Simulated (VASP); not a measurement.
These are LDA (Ceperley-Alder, Perdew-Zunger), VASP's LDA PAW potentials (set 64) (plane waves; VASP) values and carry that method's errors.

Gaps are without spin-orbit coupling.

Task: Order these relaxed crystals by band gap, smallest first: SiS2, Ibam (72); ZrS2, P-3m1 (164); CdF2, Fm-3m (225); Li3BrO, Pm-3m (221).

Result: ZrS2, P-3m1 (164) (0.46 eV), SiS2, Ibam (72) (2.43 eV), CdF2, Fm-3m (225) (2.94 eV), Li3BrO, Pm-3m (221) (4.29 eV)
